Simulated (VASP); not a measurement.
These are r2SCAN meta-GGA, VASP's PBE PAW potentials (set 64) (plane waves; VASP) values and carry that method's errors.

Gaps are without spin-orbit coupling.

```yaml
volume_per_atom: 28.54 Å³/atom
band gap (over mesh and band path): 5.95 eV
smallest direct gap (over mesh and band path): 5.95 eV
```

Which relaxed crystal gives these values?
(A) CaCl2, P4_2/mnm (136)
(B) Zn3CdSe4, Amm2 (38)
(C) ZnS, P6_3mc (186)
(D) B6As, R-3m (166)

A, CaCl2, P4_2/mnm (136)
